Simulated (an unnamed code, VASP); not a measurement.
# Cross-check of HfSeS between VASP and the unnamed code, part 3 of 3

One calculation is typed for both programs; each brings its own data sets. How far apart do they land? The cell is taken from a series of runs on this material, whose earlier steps may have relaxed, scaled, displaced or heated it; both programs get it as it stands.

VASP 6.6.1 and the unnamed code.

So far: Set-up; the unnamed code: zone-centre phonons, LDA, pair 1; VASP: zone-centre phonons, LDA, pair 1; Side by side.

### Step 5. VASP: zone-centre phonons, LDA, pair 2

Level of this step: LDA; plane waves and PAW (Hf_pv, S, Se) (VASP).

Second derivatives magnify differences that forces hide, and they need a tight electronic threshold.

INCAR

```
SYSTEM = HfSeS
PREC = Accurate
ENCUT = 500
EDIFF = 1E-08
NELM = 120
ISMEAR = 0
SIGMA = 0.01
LREAL = .FALSE.
ALGO = Normal
GGA = PW92
NBANDS = 17
LASPH = .TRUE.
LORBIT = 11
LWAVE = .FALSE.
LCHARG = .FALSE.
ISIF = 2
IBRION = 8
GGA_COMPAT = .FALSE.
EFERMI = MIDGAP
NELMDL = -8
KPAR = 2
```

POSCAR

```
HfSeS
1.0
    3.6190735974      0.0000000000      0.0000000000
   -1.8095367987      3.1968938669      0.0000000000
    0.0000000000      0.0000000000     30.0000000000
Hf S Se
1 1 1
Direct
    0.0003081432      0.0006162863      0.3348091662
    0.3316720298      0.6633440595      0.3802881204
    0.6680198272      0.3360396542      0.2815693801
```

KPOINTS

```
Automatic mesh
0
Gamma
12 12 1
0 0 0
```

PAW data sets: Hf_pv, S and Se (LDA family, release 64).

Launch:

```sh
mpirun -np 2 vasp_std
```

Numbers of over 12 decimals in the logs are rounded to 6 here.

The program printed:

```text
[banner, memory and clock lines left out]
running    2 mpi-ranks, on    1 nodes
[...]
[... a notice as in an earlier step ...]

 LDA part: xc-table for (Slater(with rela. corr.)+PW92), standard interpolation
 POSCAR, INCAR and KPOINTS ok, starting setup
[...]
entering main loop
       N       E                     dE             d eps       ncg     rms          rms(c)
DAV:   1     0.110101147004E+03    0.11010E+03   -0.88620E+03  1822   0.876E+02
DAV:   2    -0.107865653575E+02   -0.12089E+03   -0.11757E+03  1993   0.165E+02
DAV:   3    -0.251622404880E+02   -0.14376E+02   -0.14329E+02  2057   0.564E+01
DAV:   4    -0.253761844046E+02   -0.21394E+00   -0.21344E+00  2120   0.856E+00
[...]
DAV:  30    -0.237827361541E+02   -0.31898E-07    0.36475E-10  1531   0.403E-05    0.620E-05
DAV:  31    -0.237827361654E+02   -0.11326E-07    0.42771E-10  1441   0.302E-05    0.143E-05
DAV:  32    -0.237827361672E+02   -0.17271E-08    0.47836E-10  1318   0.122E-05
   1 F= -.23782736E+02 E0= -.23782736E+02  d E =0.000000E+00
[...]
RMM:  12    -0.799596657508E-01   -0.28201E-07   -0.10964E-08  2741   0.520E-05    0.384E-05
RMM:  13    -0.799597323121E-01   -0.66561E-07    0.26204E-08  2678   0.370E-05    0.782E-06
RMM:  14    -0.799597389697E-01   -0.66576E-08    0.40680E-08  2633   0.282E-05    0.305E-06
 first order change of Fermi-energy   0.19610E-01
 force on displaced ion       3 direction 2 :   0.000  -3.820   0.249
 Linear response progress:
  Degree of freedom:   9/  9
       N       E                     dE             d eps       ncg     rms          rms(c)
RMM:   1    -0.120331254917E+00   -0.12033E+00    0.69425E-02  3635   0.141E+00
RMM:   2    -0.120244218487E+00    0.87036E-04   -0.22012E-03  2569   0.234E-01    0.520E-01
RMM:   3    -0.120148540788E+00    0.95678E-04   -0.32312E-04  2576   0.821E-02    0.317E-01
RMM:   4    -0.120240636701E+00   -0.92096E-04   -0.13535E-04  2534   0.501E-02    0.278E-02
[...]
RMM:  12    -0.120187742264E+00   -0.51676E-06   -0.27659E-08  2830   0.326E-04    0.319E-04
RMM:  13    -0.120187752684E+00   -0.10420E-07   -0.37047E-08  2709   0.641E-05    0.194E-04
RMM:  14    -0.120187745030E+00    0.76539E-08   -0.26396E-08  2882   0.107E-04    0.814E-05
 first order change of Fermi-energy  -0.59719E+00
 force on displaced ion       3 direction 3 :  -0.000   0.233 -10.128
 Linear response finished
```

From OUTCAR (step 5):

```text
  Total       -0.2926137     -1.2050149     -0.1044067      0.0000000      0.0002402      0.0000000
  in kB       -1.3506981     -5.5623217     -0.4819392      0.0000000      0.0011085      0.0000000
  external PRESSURE =      -2.4649863 kB  Pullay stress =       0.0000000 kB

 POSITION                                       TOTAL-FORCE (eV/Angst)
 -----------------------------------------------------------------------------------
      0.00000      0.00197     10.04427        -0.000000     -0.000582      0.020795
      0.00000      2.12064     11.40864         0.000000      0.000310     -0.041868
      1.80954      1.07428      8.44708         0.000000      0.000271      0.021072
 -----------------------------------------------------------------------------------
    total drift:                               -0.000000      0.000044      0.000184

[... 1 part as in an earlier step ...]

[... 1 further part left out ...]
```

### Step 6. The unnamed code: zone-centre phonons, LDA, pair 2

The same cell, functional (in two slightly different forms) and mesh now go to the unnamed code, which takes its cutoff from its data sets.

The cell is taken from a series of runs on this material, whose earlier steps may have relaxed, scaled, displaced or heated it; both programs get it as it stands.

input.yaml

```yaml
crystal:
  lattice:
    - [3.6190735974, 0.0, 0.0]
    - [-1.8095367987, 3.1968938669, 0.0]
    - [0.0, 0.0, 30.0]
  atoms:
    - { symbol: Hf, position: [0.0003081432, 0.0006162863, 0.3348091662] }
    - { symbol: S, position: [0.3316720297, 0.6633440595, 0.3802881204] }
    - { symbol: Se, position: [0.6680198271, 0.3360396542, 0.2815693801] }
  periodic: [true, true, false]
kpoints:
  mp_grid: { grid: [12, 12, 1] }
hamiltonian:
  xc: lda
  pseudopotentials: { kind: paw, paw: { folder: soft_1 }, xc_functional: pbe }
scf:
  occupations: { method: fixed }
output:
  eigenvalues: true
phonons:
  method: dfpt
```

Launch:

```sh
dft run input.yaml --threads 8 --pin off --max-ram 16384MiB --backend cpu --events-out ev --progress --plain --runs-dir out
```

The program printed:

```text
[...]
Crystal: 3 atoms, lattice volume = 347.094 Å³
Basis set: ecut = 420 eV, 6741 PW (Γ), exchange–correlation on 50×50×432 points (8 copies of the dense FFT grid, shifted against one another)
Bands: 29, of which v1, the nominal top of the filled ones, is band 24 counted from 1 (23 counted from 0)
Symmetry: 2 space group operations
k-points: 43 of 144 (time reversal used)
[...]
k-point 2: bands = [... 20 lower, -8.7356, -7.7178, -6.7453, -6.4926, -4.6093, -3.5341, -3.1389, -1.6263, ... 1 higher]
  k-point 42: bands = [... 20 lower, -9.0912, -8.4268, -8.2973, -7.4738, -3.9212, -3.3625, -2.2892, -1.2440, ... 1 higher]
[...]
ASR residual: 1.438e-4 → 0.000e0 eV/Å²; symmetrization residual: 4.911e-6 eV/Å²
  ASR residual per site (eV/Å²): 1.75e-5 1.44e-4 5.46e-5
  Γ frequencies (cm⁻¹): 0.00 0.00 0.00 107.82 109.53 218.97 228.55 229.86 305.85
[...]
[key lines of the parts left out:]
SCF converged after 13 iterations
Free energy (F): -21734.492899 eV
Fermi energy:    -5.829544 eV
```

The job ended after 86 s (8 threads of Arm Neoverse V1, shared host; peak memory 1.8 GiB).

### Step 7. Differences

What differs besides the data sets and the points named for the pairs above, as far as they apply: the data sets hold 48 valence electrons in the unnamed code (on its PAW soft_1 files) and 22 in VASP. Total energies have different zeros and are not compared.

The two programs side by side:

```
             quantity  unnamed  VASP  difference
optical mode 1 (cm⁻¹)   107.8  107.3     +0.44 %
optical mode 2 (cm⁻¹)   109.5  109.1     +0.37 %
optical mode 3 (cm⁻¹)   219.0  219.0     -0.02 %
optical mode 4 (cm⁻¹)   228.6  228.2     +0.15 %
optical mode 5 (cm⁻¹)   229.9  229.6     +0.10 %
optical mode 6 (cm⁻¹)   305.9  306.2     -0.12 %
```

Modes are paired by rising frequency, not by their patterns, so a pair may set unlike modes beside each other; they are those without the splitting of longitudinal modes. Where the cell holds vacuum, a pressure given here is an average over it and none of the material.

### Step 8. Summary of results

```yaml
r_m_s_difference_of_the_optical_zone_centre_modes_each_program_s_sorted_by_frequency_zone_centre_phonons_lda_pair_1: 0.39 cm⁻¹
r_m_s_difference_of_the_optical_zone_centre_modes_each_program_s_sorted_by_frequency_zone_centre_phonons_lda_pair_2: 0.34 cm⁻¹
```

The r.m.s. difference of the optical zone-centre modes, each program's sorted by frequency is 0.39 cm⁻¹ (zone-centre phonons, LDA, pair 1). The data sets hold unlike numbers of valence electrons (48 in the unnamed code and 22 in VASP), so part of the differences may come from the potentials. Such differences can come from data sets, numerical settings and the points named under the comparisons, not from the functional's error against experiment.

[Lines on the potential files, build, host, timing and source positions are cut from VASP's logs without a mark.]

[Logs are printed without paths, hosts, clocks, repeated set-up lines and the standing remarks that a program may print on its own settings, such as how far it seeks lower states.]

[Hosts, paths, dates, database ids (printed as entryN), source tags and the programs' standing remarks are cut or masked in the printed files.]

[VASP runs that did not converge can be left out without a line of their own.]
